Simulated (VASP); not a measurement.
# AlGe4As (an interface model) in VASP: single point with PBEsol

Aim: the single point of AlGe4As (an interface model) with PBEsol.

All numbers are computed with VASP 6.6.1; they aren't measurements. Logs are shortened: lines on timing, memory, paths and dates and some standing lists are left out, and cuts for length are marked.

## (1) The cell of the first run

The cell holds layers of an interface, 12 atoms: a = 4.012 Å, b = 5.674 Å, c = 12.040 Å, α = 90.00°, β = 90.00°, γ = 90.00°.

## (2) Single point, PBEsol, collinear spin

The input, INCAR:

```
SYSTEM = AlGe4As
PREC     = Accurate       ! precision mode
ENCUT    = 410            ! plane-wave cutoff, eV
EDIFF    = 1E-6           ! SCF threshold, eV
ISMEAR   = -1             ! smearing method
SIGMA    = 0.05           ! smearing width, eV
LREAL    = .FALSE.        ! projectors in reciprocal space
LASPH    = .TRUE.         ! aspherical terms in the spheres
NELM     = 200            ! most SCF steps
ALGO     = Normal         ! electronic algorithm
ISIF     = 2              ! what is computed and relaxed
LWAVE    = .FALSE.        ! write WAVECAR
LCHARG   = .TRUE.         ! write CHGCAR
ISPIN    = 2              ! spin polarisation
MAGMOM   = 0.083 0.083 0.083 0.083 0.083 0.083 0.083 0.083 0.083 0.083 0.083 0.083 ! initial moments
LORBIT   = 11             ! projections on sites
GGA      = PS             ! functional
LELF     = .TRUE.         ! ELF
LVHAR    = .TRUE.       
NBANDS   = 80             ! bands
GGA_COMPAT= .FALSE.
```

The input, KPOINTS:

```
regular mesh
0
G
  4 3 1
  0 0 0
```

The input, POSCAR:

```
AlGe4As
1.0
    2.8370490000     -2.8370490000      0.0000000000
    0.0000000000      0.0000000000      5.6740990000
   -8.5137620000     -8.5137620000      0.0000000000
Al Ge As
2 8 2
Direct
    0.0008020000      0.9946650000      0.6678840000
    0.5057050000      0.5210950000      0.8314600000
    0.9813830000      0.9967840000      0.9987660000
    0.0138180000      0.2520170000      0.4954810000
    0.0058270000      0.0013740000      0.3390060000
    0.9936900000      0.2502870000      0.1633030000
    0.5098160000      0.4952210000      0.5034030000
    0.5163810000      0.7715890000      0.3302590000
    0.5006230000      0.4940570000      0.1670350000
    0.4688020000      0.7601580000      0.9992390000
    0.0082320000      0.2515320000      0.8412160000
    0.5033260000      0.7373560000      0.6732390000
```

Potentials or basis: VASP PAW PBE potentials, release 64 (Al, Ge_d, As).

Started as:

```bash
$ cat potpaw_PBE.64/Al/POTCAR potpaw_PBE.64/Ge_d/POTCAR potpaw_PBE.64/As/POTCAR > POTCAR
$ mpirun -np 1 vasp_std > vasp.out
```

OUTCAR:

```text
SYSTEM = AlGe4As
   PREC = Accurate
   ENCUT = 410
   EDIFF = 1E-6
   ISMEAR = -1
   LREAL = .FALSE.
   LASPH = .TRUE.
   NELM = 200
   ISIF = 2
   ISPIN = 2
   LORBIT = 11
   GGA = PS

 ion  position               nearest neighbor table
   1  0.001  0.995  0.668-  12 2.47  12 2.49   4 2.54  11 2.55
   2  0.506  0.521  0.831-  12 2.27  10 2.44  11 2.52  11 2.53
   3  0.981  0.997  0.999-  10 2.37  11 2.39   6 2.45  10 2.46
   4  0.014  0.252  0.495-   5 2.36   7 2.42   7 2.45   1 2.54
   5  0.006  0.001  0.339-   8 2.36   4 2.36   8 2.43   6 2.54
   6  0.994  0.250  0.163-   9 2.41   3 2.45   9 2.46   5 2.54
   7  0.510  0.495  0.503-   4 2.42   4 2.45  12 2.46   8 2.61
   8  0.516  0.772  0.330-   5 2.36   5 2.43   9 2.52   7 2.61
   9  0.501  0.494  0.167-   6 2.41   6 2.46   8 2.52  10 2.53
  10  0.469  0.760  0.999-   3 2.37   2 2.44   3 2.46   9 2.53
  11  0.008  0.252  0.841-   3 2.39   2 2.52   2 2.53   1 2.55
  12  0.503  0.737  0.673-   2 2.27   7 2.46   1 2.47   1 2.49

  LATTYP: Found a simple orthorhombic cell.
 ALAT       =     4.0121931729
 B/A-ratio  =     1.4142138116
 C/A-ratio  =     3.0009217324

  Lattice vectors:

 A1 = (   2.8370490000,  -2.8370490000,   0.0000000000)
 A2 = (   0.0000000000,   0.0000000000,   5.6740990000)
 A3 = (  -8.5137620000,  -8.5137620000,   0.0000000000)

Analysis of symmetry for initial positions (statically):
=====================================================================
 Subroutine PRICEL returns:
 Original cell was already a primitive cell.

 Routine SETGRP: Setting up the symmetry group for a
 simple orthorhombic supercell.

 Subroutine GETGRP returns: Found  1 space group operations
 (whereof  1 operations were pure point group operations)
 out of a pool of  8 trial point group operations.

The static configuration has the point symmetry C_1 .

Analysis of symmetry for dynamics (positions and initial velocities):
=====================================================================
 Subroutine PRICEL returns:
 Original cell was already a primitive cell.

 Routine SETGRP: Setting up the symmetry group for a
 simple orthorhombic supercell.

 Subroutine GETGRP returns: Found  1 space group operations
 (whereof  1 operations were pure point group operations)
 out of a pool of  8 trial point group operations.

The dynamic configuration has the point symmetry C_1 .

Analysis of structural, dynamic, and magnetic symmetry:
=====================================================================
 Subroutine PRICEL returns:
 Original cell was already a primitive cell.

 Routine SETGRP: Setting up the symmetry group for a
 simple orthorhombic supercell.

 Subroutine GETGRP returns: Found  1 space group operations
[... 712 lines left out ...]
     75       8.8085      0.00000
     76       8.8989      0.00000
 Fermi energy:         4.8607596279

 spin component 2

 k-point     1 :       0.0000    0.0000    0.0000
  band No.  band energies     occupation
      1     -20.0996      1.00000
      2     -20.0906      1.00000
      3     -20.0764      1.00000
      4     -20.0647      1.00000
      5     -20.0530      1.00000
      6     -20.0459      1.00000
[... 542 lines left out ...]
     75       8.8085      0.00000
     76       8.8989      0.00000
 [bands above 76 left out]

------------------------ aborting loop because EDIFF is reached ----------------------------------------

  FORCE on cell =-STRESS in cart. coord.  units (eV):
  Direction    XX          YY          ZZ          XY          YZ          ZX
  --------------------------------------------------------------------------------------
  -------------------------------------------------------------------------------------
  Total        3.6852217      3.1981803     -1.2062592      1.0834488      0.0811786      0.1399651
  in kB       21.5406576     18.6938297     -7.0507605      6.3329163      0.4745007      0.8181162
  external PRESSURE =      11.0612423 kB  Pullay stress =       0.0000000 kB

 VOLUME and BASIS-vectors are now :
 -----------------------------------------------------------------------------
  energy-cutoff  :      410.00
  volume of cell :      274.10
      direct lattice vectors                 reciprocal lattice vectors
     2.837049000 -2.837049000  0.000000000     0.176239466 -0.176239466  0.000000000
     0.000000000  0.000000000  5.674099000     0.000000000  0.000000000  0.176239435
    -8.513762000 -8.513762000  0.000000000    -0.058728445 -0.058728445  0.000000000

 POSITION                                       TOTAL-FORCE (eV/Angst)
 -----------------------------------------------------------------------------------
     -5.68393     -5.68848      5.64383         0.039183     -0.099788      0.502456
     -5.64414     -8.51356      2.95674        -1.085892     -1.158786     -1.649652
     -5.71902    -11.28749      5.65585        -0.858148     -0.175822      0.219140
     -4.17920     -4.25761      1.42997        -1.096773     -0.809719     -0.054465
     -2.86968     -2.90275      0.00780         1.239098      0.572560      0.567522
      1.42882     -4.20947      1.42015        -0.131197     -0.542441     -0.239192
     -2.83948     -5.73223      2.80993         0.771302      0.539474      0.552541
     -1.34675     -4.27674      4.37807        -0.851290     -0.030585     -1.371730
     -0.00180     -2.84239      2.80333        -0.143616      0.272157      0.768115
     -7.17727     -9.83730      4.31321         0.337594     -0.589293     -0.574836
     -7.13856     -7.18527      1.42722         0.697749      0.840416      0.356083
     -4.30384     -7.15976      4.18383         1.081991      1.181827      0.924018
 -----------------------------------------------------------------------------------
    total drift:                               -0.001665      0.001047     -0.001708

  FREE ENERGIE OF THE ION-ELECTRON SYSTEM (eV)
  ---------------------------------------------------
  free  energy   TOTEN  =       -57.5454283760 eV

  energy  without entropy=      -57.5327953322  energy(sigma->0) =      -57.53911185

 total charge

# of ion       s       p       d       tot
------------------------------------------
    1        0.405   0.356   0.000   0.761
    2        0.410   0.395   0.000   0.806
    3        1.122   1.271  10.042  12.436
    4        1.117   1.326  10.017  12.460
    5        1.120   1.299  10.031  12.451
    6        1.123   1.258  10.021  12.402
    7        1.127   1.202  10.026  12.356
    8        1.125   1.245  10.021  12.390
    9        1.124   1.232  10.019  12.375
   10        1.121   1.321  10.014  12.455
   11        1.201   1.623   0.028   2.853
   12        1.201   1.685   0.033   2.919
--------------------------------------------------
tot         12.196  14.215  80.251 106.662

 magnetization (x)

# of ion       s       p       d       tot
------------------------------------------
    1        0.000   0.000   0.000   0.000
    2        0.000   0.000   0.000   0.000
    3        0.000  -0.000  -0.000  -0.000
    4        0.000  -0.000  -0.000  -0.000
    5        0.000  -0.000  -0.000  -0.000
    6        0.000  -0.000   0.000  -0.000
    7        0.000  -0.000  -0.000   0.000
    8        0.000  -0.000  -0.000  -0.000
    9        0.000  -0.000  -0.000  -0.000
   10        0.000  -0.000  -0.000  -0.000
   11       -0.000  -0.000   0.000  -0.000
   12       -0.000  -0.000   0.000  -0.000
--------------------------------------------------
tot          0.000  -0.000  -0.000  -0.000
```

OSZICAR:

```text
N       E                     dE             d eps       ncg     rms          rms(c)
DAV:   1     0.153980164688E+04    0.15398E+04   -0.48972E+04  2816   0.334E+03
DAV:   2     0.253491721415E+03   -0.12863E+04   -0.12294E+04  2240   0.987E+02
DAV:   3    -0.309975579677E+02   -0.28449E+03   -0.27121E+03  2384   0.233E+02
DAV:   4    -0.577706119060E+02   -0.26773E+02   -0.26238E+02  2640   0.811E+01
DAV:   5    -0.586725651907E+02   -0.90195E+00   -0.89676E+00  2552   0.168E+01    0.842E+00
DAV:   6    -0.578244777187E+02    0.84809E+00   -0.66503E-01  3208   0.170E+01    0.476E+00
DAV:   7    -0.575346610963E+02    0.28982E+00   -0.79235E-01  2720   0.591E+00    0.157E+00
DAV:   8    -0.575445077282E+02   -0.98466E-02   -0.13340E-01  2584   0.440E+00    0.648E-01
DAV:   9    -0.575435552237E+02    0.95250E-03   -0.19197E-02  3088   0.134E+00    0.328E-01
DAV:  10    -0.575448515778E+02   -0.12964E-02   -0.73433E-03  2520   0.985E-01    0.141E-01
DAV:  11    -0.575451923340E+02   -0.34076E-03   -0.88928E-04  2800   0.346E-01    0.635E-02
DAV:  12    -0.575453886775E+02   -0.19634E-03   -0.24771E-04  2800   0.243E-01    0.250E-02
DAV:  13    -0.575454233783E+02   -0.34701E-04   -0.69052E-05  2640   0.871E-02    0.104E-02
DAV:  14    -0.575454268972E+02   -0.35189E-05   -0.10082E-05  2664   0.349E-02    0.481E-03
DAV:  15    -0.575454281321E+02   -0.12349E-05   -0.39143E-06  2240   0.187E-02    0.178E-03
DAV:  16    -0.575454283760E+02   -0.24389E-06   -0.74051E-07  1360   0.129E-02
   1 F= -.57545428E+02 E0= -.57539112E+02  d E =-.126330E-01  mag=     0.0001
```

stdout:

```text
POSCAR found type information on POSCAR AlGeAs
 POSCAR found :  3 types and      12 ions
 scaLAPACK will be used
 -----------------------------------------------------------------------------
|                                                                             |
|                                                                             |
|     You enforced a specific xc type in the INCAR file but a different       |
|     I HOPE YOU KNOW WHAT YOU ARE DOING!                                     |
|                                                                             |
 -----------------------------------------------------------------------------

 LDA part: xc-table for (Slater+PW92), standard interpolation
 POSCAR, INCAR and KPOINTS ok, starting setup
 FFT: planning ... GRIDC
 FFT: planning ... GRID_SOFT
 FFT: planning ... GRID
 WAVECAR not read
 entering main loop
```

Wall time 4 min (1 thread of Intel Xeon Platinum 8488C (Sapphire Rapids), shared host); peak memory 0.43 GiB.

What came out:

- Free energy: -57.5454 eV
- Pressure: 1.1 GPa
- Largest force: 2.290 eV/Å
- Band gap on the k mesh: 0.14 eV (least direct gap 0.23 eV)
- Net moment: 0.00 μB per cell
- Valence electrons inside the program's atomic spheres: Al 0.76, 0.81; Ge 12.44, 12.46, 12.45, 12.40, 12.36, 12.39, 12.38 (each value once); As 2.85, 2.92

Forces in eV/Å, atoms in the order of the input:
```
Al   0.039 -0.100  0.502
Al  -1.086 -1.159 -1.650
Ge  -0.858 -0.176  0.219
Ge  -1.097 -0.810 -0.054
Ge   1.239  0.573  0.568
Ge  -0.131 -0.542 -0.239
Ge   0.771  0.539  0.553
Ge  -0.851 -0.031 -1.372
Ge  -0.144  0.272  0.768
Ge   0.338 -0.589 -0.575
As   0.698  0.840  0.356
As   1.082  1.182  0.924
```

Caveat: the k points lie up to 0.52 Å⁻¹ apart; the PAW data sets were made with another functional, which shifts forces and pressure a little.
